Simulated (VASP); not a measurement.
OSZICAR of a VASP run on CuGa31As32:

File OSZICAR:
```
       N       E                     dE             d eps       ncg     rms          rms(c)
DAV:   1    -0.302983768398E+03   -0.30298E+03   -0.23917E+01   888   0.226E+01    0.133E+01
DAV:   2    -0.303037356433E+03   -0.53588E-01   -0.25363E+00   930   0.179E+01    0.885E+00
DAV:   3    -0.303028007226E+03    0.93492E-02   -0.54554E-01   768   0.128E+00    0.533E+00
DAV:   4    -0.303001906171E+03    0.26101E-01   -0.13305E-01   930   0.336E+00    0.304E+00
DAV:   5    -0.302995567459E+03    0.63387E-02   -0.32935E-02  1086   0.128E+00    0.172E+00
DAV:   6    -0.302992747344E+03    0.28201E-02   -0.52244E-03   969   0.409E-01    0.951E-01
DAV:   7    -0.302991694110E+03    0.10532E-02   -0.15769E-03   954   0.283E-01    0.512E-01
DAV:   8    -0.302991418680E+03    0.27543E-03   -0.38788E-04   840   0.416E-02    0.274E-01
DAV:   9    -0.302991328680E+03    0.90001E-04   -0.63882E-05   828   0.596E-02    0.148E-01
DAV:  10    -0.302991306241E+03    0.22439E-04   -0.36576E-05   624   0.176E-02    0.799E-02
DAV:  11    -0.302991304459E+03    0.17816E-05   -0.12080E-05   414   0.113E-02
   1 F= -.30299130E+03 E0= -.30299130E+03  d E =-.443333E-11  mag=     1.0000
```

Q: Which electronic solver shows in the log?

A: It is blocked Davidson (ALGO = Normal, or the opening steps of other solvers). The INCAR had ALGO = Normal.

Q: How was spin treated?

A: Collinear spin (ISPIN = 2): the summary line carries one mag value, 1.00 μB in the cell.

Q: Can the final energy be trusted as converged?

A: The calculation finished and met its thresholds. It stopped with EDIFF = 1E-5, NELM = 50 (HSE06 screened hybrid, plane waves, VASP's PBE PAW potentials (set 64)). The cell is charged, with a uniform compensating background. The supercell is sampled at Γ alone, which is coarse: total energies, pressure and levels can be off, energies of defects by several tenths of an eV.

The cell is a supercell with a defect, built from GaAs (zinc blende): Cu_Ga, charge -3. Copper on a gallium site takes up two electrons; the third sits in a conduction-band state spread over the whole cell, so this is not a true -3 state of the defect. The cell's shape comes from a PBE relaxation. The total moment is imposed (NUPDOWN), so this need not be the lowest spin state.
